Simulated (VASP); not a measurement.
All values below come from PBE GGA, VASP's PBE PAW potentials (set 64) (plane waves; VASP 6.6.1).

VASP ran on this input.

### INCAR
```
ISIF = 3   # ions, shape and volume
LWAVE = .FALSE.
EDIFF = 1E-7
LASPH = .TRUE.
EDIFFG = -0.001   # ionic stop
GGA = PE   # PBE
LMAXMIX = 4   # l cut-off of mixed one-centre charges
ISMEAR = 0   # Gaussian
SYSTEM = MgSe
NELM = 100   # most electronic steps
LREAL = .FALSE.
SIGMA = 0.05   # width (eV)
ENCUT = 400   # plane-wave cut-off (eV)
ALGO = Normal
PREC = Accurate
NSW = 40
IBRION = 2   # conjugate gradients
LCHARG = .FALSE.
```

File POSCAR:
```
MgSe
1.0
  0.0000000000   2.7846000000   2.7846000000
  2.7846000000   0.0000000000   2.7846000000
  2.7846000000   2.7846000000   0.0000000000
Mg Se
1 1
Cart
  0.1199999999   0.0500000000   0.0000000000
  2.7846000000   2.7846000000   2.7846000000
```

### KPOINTS
```
Automatic mesh
0
Gamma
6 6 6
0 0 0
```

POTCAR, in this order: Mg Se (PBE.64 set). Program: vasp_std.

What VASP printed:

OSZICAR:
```
...
   1 F= -.74623269E+01 E0= -.74623269E+01  d E =-.746233E+01
       N       E                     dE             d eps       ncg     rms          rms(c)
DAV:   1    -0.750148343140E+01   -0.39156E-01   -0.76074E-01  1256   0.535E+00    0.861E-01
DAV:   2    -0.747841235327E+01    0.23071E-01   -0.56938E-02  1176   0.133E+00    0.320E-01
DAV:   3    -0.747462738682E+01    0.37850E-02   -0.21277E-02  1240   0.754E-01    0.181E-01
DAV:   4    -0.747456283792E+01    0.64549E-04   -0.25948E-04  1288   0.118E-01    0.115E-01
DAV:   5    -0.747453219551E+01    0.30642E-04   -0.81305E-05  1496   0.717E-02    0.198E-02
DAV:   6    -0.747453138663E+01    0.80888E-06   -0.19636E-06  1368   0.114E-02    0.776E-03
DAV:   7    -0.747453103241E+01    0.35423E-06   -0.15924E-07  1056   0.280E-03    0.778E-04
DAV:   8    -0.747453105160E+01   -0.19195E-07   -0.93934E-09   744   0.800E-04
   2 F= -.74745311E+01 E0= -.74745311E+01  d E =-.122042E-01
       N       E                     dE             d eps       ncg     rms          rms(c)
DAV:   1    -0.747649781970E+01   -0.19668E-02   -0.41879E-02  1256   0.125E+00    0.200E-01
DAV:   2    -0.747522549776E+01    0.12723E-02   -0.31397E-03  1192   0.315E-01    0.759E-02
DAV:   3    -0.747501552588E+01    0.20997E-03   -0.11894E-03  1264   0.178E-01    0.408E-02
DAV:   4    -0.747501271857E+01    0.28073E-05   -0.13967E-05  1304   0.275E-02    0.265E-02
DAV:   5    -0.747501170919E+01    0.10094E-05   -0.43795E-06  1520   0.167E-02    0.478E-03
DAV:   6    -0.747501158599E+01    0.12320E-06   -0.10929E-07  1048   0.266E-03    0.187E-03
DAV:   7    -0.747501150855E+01    0.77441E-07   -0.10589E-08   688   0.768E-04
   3 F= -.74750115E+01 E0= -.74750115E+01  d E =-.126846E-01
       N       E                     dE             d eps       ncg     rms          rms(c)
DAV:   1    -0.747944075119E+01   -0.44292E-02   -0.21233E-01  1136   0.286E+00    0.130E-01
DAV:   2    -0.747977307502E+01   -0.33232E-03   -0.54012E-03  1416   0.592E-01    0.449E-02
DAV:   3    -0.747969057472E+01    0.82500E-04   -0.19127E-04  1448   0.882E-02    0.190E-02
DAV:   4    -0.747968395496E+01    0.66198E-05   -0.43087E-05  1488   0.434E-02    0.105E-02
DAV:   5    -0.747968373066E+01    0.22430E-06   -0.42379E-06  1264   0.141E-02    0.209E-03
DAV:   6    -0.747968375622E+01   -0.25563E-07   -0.27155E-07  1248   0.388E-03
   4 F= -.74796838E+01 E0= -.74796838E+01  d E =-.467225E-02
       N       E                     dE             d eps       ncg     rms          rms(c)
DAV:   1    -0.748257461225E+01   -0.28909E-02   -0.12802E+00  1136   0.700E+00    0.310E-01
DAV:   2    -0.748462132344E+01   -0.20467E-02   -0.32496E-02  1416   0.145E+00    0.110E-01
DAV:   3    -0.748414100694E+01    0.48032E-03   -0.11587E-03  1448   0.214E-01    0.457E-02
DAV:   4    -0.748410652709E+01    0.34480E-04   -0.24433E-04  1496   0.103E-01    0.259E-02
DAV:   5    -0.748410575846E+01    0.76863E-06   -0.24782E-05  1216   0.334E-02    0.473E-03
DAV:   6    -0.748410592937E+01   -0.17091E-06   -0.13790E-06  1480   0.886E-03    0.190E-03
DAV:   7    -0.748410601015E+01   -0.80784E-07   -0.26036E-07  1136   0.376E-03
   5 F= -.74841060E+01 E0= -.74841060E+01  d E =-.909450E-02
       N       E                     dE             d eps       ncg     rms          rms(c)
DAV:   1    -0.748743932365E+01   -0.33334E-02   -0.19491E-01  1320   0.267E+00    0.212E-01
DAV:   2    -0.748637944920E+01    0.10599E-02   -0.36550E-03  1280   0.495E-01    0.115E-01
DAV:   3    -0.748568395992E+01    0.69549E-03   -0.15055E-03  1592   0.256E-01    0.180E-02
DAV:   4    -0.748569017738E+01   -0.62175E-05   -0.71613E-05  1208   0.649E-02    0.120E-02
DAV:   5    -0.748569047324E+01   -0.29586E-06   -0.31808E-06  1440   0.124E-02    0.160E-03
DAV:   6    -0.748569047927E+01   -0.60294E-08   -0.21142E-07  1152   0.384E-03
   6 F= -.74856905E+01 E0= -.74856905E+01  d E =-.158447E-02
       N       E                     dE             d eps       ncg     rms          rms(c)
DAV:   1    -0.748593507823E+01   -0.24460E-03   -0.17063E-02  1304   0.792E-01    0.628E-02
DAV:   2    -0.748584223047E+01    0.92848E-04   -0.32593E-04  1304   0.148E-01    0.340E-02
DAV:   3    -0.748578112755E+01    0.61103E-04   -0.13213E-04  1592   0.756E-02    0.535E-03
DAV:   4    -0.748578167787E+01   -0.55033E-06   -0.62735E-06  1184   0.192E-02    0.355E-03
DAV:   5    -0.748578171811E+01   -0.40236E-07   -0.28793E-07  1280   0.371E-03
   7 F= -.74857817E+01 E0= -.74857817E+01  d E =-.167571E-02
       N       E                     dE             d eps       ncg     rms          rms(c)
DAV:   1    -0.748583652046E+01   -0.54843E-04   -0.27559E-03  1168   0.327E-01    0.265E-02
DAV:   2    -0.748582008213E+01    0.16438E-04   -0.10692E-04  1264   0.755E-02    0.128E-02
DAV:   3    -0.748581527161E+01    0.48105E-05   -0.24721E-05  1368   0.264E-02    0.458E-03
DAV:   4    -0.748581530752E+01   -0.35908E-07   -0.42394E-07  1352   0.543E-03
   8 F= -.74858153E+01 E0= -.74858153E+01  d E =-.335894E-04
       N       E                     dE             d eps       ncg     rms          rms(c)
DAV:   1    -0.748582700050E+01   -0.11729E-04   -0.87441E-04  1168   0.184E-01    0.147E-02
DAV:   2    -0.748582178118E+01    0.52193E-05   -0.33868E-05  1288   0.425E-02    0.704E-03
DAV:   3    -0.748582033520E+01    0.14460E-05   -0.78769E-06  1384   0.149E-02    0.272E-03
DAV:   4    -0.748582037889E+01   -0.43689E-07   -0.13211E-07  1104   0.305E-03
   9 F= -.74858204E+01 E0= -.74858204E+01  d E =-.386608E-04
       N       E                     dE             d eps       ncg     rms          rms(c)
DAV:   1    -0.748586192380E+01   -0.41589E-04   -0.26561E-03  1160   0.320E-01    0.276E-02
DAV:   2    -0.748584183096E+01    0.20093E-04   -0.10567E-04  1304   0.743E-02    0.136E-02
DAV:   3    -0.748583531640E+01    0.65146E-05   -0.26856E-05  1376   0.278E-02    0.493E-03
DAV:   4    -0.748583501961E+01    0.29679E-06   -0.51973E-07  1320   0.577E-03    0.341E-03
DAV:   5    -0.748583481935E+01    0.20026E-06   -0.22868E-07  1128   0.327E-03    0.704E-04
DAV:   6    -0.748583483488E+01   -0.15527E-07   -0.10168E-08   624   0.791E-04
  10 F= -.74858348E+01 E0= -.74858348E+01  d E =-.144560E-04
       N       E                     dE             d eps       ncg     rms          rms(c)
DAV:   1    -0.748583495612E+01   -0.13677E-06   -0.76243E-06  1168   0.172E-02    0.149E-03
DAV:   2    -0.748583490197E+01    0.54151E-07   -0.30316E-07  1216   0.397E-03
  11 F= -.74858349E+01 E0= -.74858349E+01  d E =-.145231E-04
       N       E                     dE             d eps       ncg     rms          rms(c)
DAV:   1    -0.748583491255E+01    0.43563E-07   -0.41610E-06  1216   0.128E-02    0.114E-03
DAV:   2    -0.748583488448E+01    0.28072E-07   -0.16778E-07  1024   0.296E-03
  12 F= -.74858349E+01 E0= -.74858349E+01  d E =-.145056E-04
       N       E                     dE             d eps       ncg     rms          rms(c)
DAV:   1    -0.748583492666E+01   -0.14107E-07   -0.12032E-06  1136   0.674E-03    0.658E-04
DAV:   2    -0.748583492407E+01    0.25930E-08   -0.41860E-08   640   0.153E-03
  13 F= -.74858349E+01 E0= -.74858349E+01  d E =-.145452E-04
       N       E                     dE             d eps       ncg     rms          rms(c)
DAV:   1    -0.748583597333E+01   -0.10467E-05   -0.44746E-05  1272   0.405E-02    0.439E-03
DAV:   2    -0.748583536392E+01    0.60941E-06   -0.14549E-06  1248   0.820E-03    0.208E-03
DAV:   3    -0.748583512323E+01    0.24069E-06   -0.71658E-07  1312   0.471E-03    0.920E-04
DAV:   4    -0.748583509760E+01    0.25630E-07   -0.25045E-08   560   0.109E-03
  14 F= -.74858351E+01 E0= -.74858351E+01  d E =-.173529E-06
```

### OUTCAR
```
------------------------ aborting loop because EDIFF is reached ----------------------------------------
  FORCE on cell =-STRESS in cart. coord.  units (eV):
  Direction    XX          YY          ZZ          XY          YZ          ZX
  --------------------------------------------------------------------------------------
  Total       -0.0003170     -0.0014336     -0.0002883      0.0001084      0.0000000      0.0000000
  in kB       -0.0121763     -0.0550748     -0.0110769      0.0041643      0.0000000      0.0000000
  external PRESSURE =      -0.0261093 kB  Pullay stress =       0.0000000 kB
  volume of cell :       41.71
      direct lattice vectors                 reciprocal lattice vectors
    -0.000005261  2.752512666  2.752402761    -0.181656354  0.181651860  0.181659460
     2.752440347 -0.000009474  2.752402761     0.181656354 -0.181651860  0.181659460
     2.752435086  2.752503192  0.000000000     0.181657605  0.181652554 -0.181659460
 POSITION                                       TOTAL-FORCE (eV/Angst)
 -----------------------------------------------------------------------------------
      0.05926      2.77706      2.75240         0.000164      0.000684      0.000000
      2.81178      2.77738      2.75240        -0.000164     -0.000684      0.000000
 -----------------------------------------------------------------------------------
    total drift:                               -0.000002     -0.000025     -0.000000
  FREE ENERGIE OF THE ION-ELECTRON SYSTEM (eV)
  ---------------------------------------------------
  free  energy   TOTEN  =        -7.4858350976 eV

  energy  without entropy=       -7.4858350976  energy(sigma->0) =       -7.48583510

 reached required accuracy - stopping structural energy minimisation
```
(Selected blocks of OUTCAR.)

### CONTCAR
```
MgSe
   1.00000000000000
    -0.0000052609214950    2.7525126660652686    2.7524027605680392
     2.7524403474034926   -0.0000094738477476    2.7524027605680392
     2.7524350864819978    2.7525031922175218    0.0000000000000000
  Mg              Se
     1     1
Direct
     0.9936928479632273    0.0063071520367727    0.0152256119257602
     0.4937380218367734    0.5062619781632266    0.5152994185742416
```

Energy and stress use the plane-wave basis of the starting cell.

The compound is MgSe in the rock salt structure. In the starting cell atoms are displaced from their ideal sites. This run relaxes it. Symmetry was kept, so distortions that lower it aren't found.
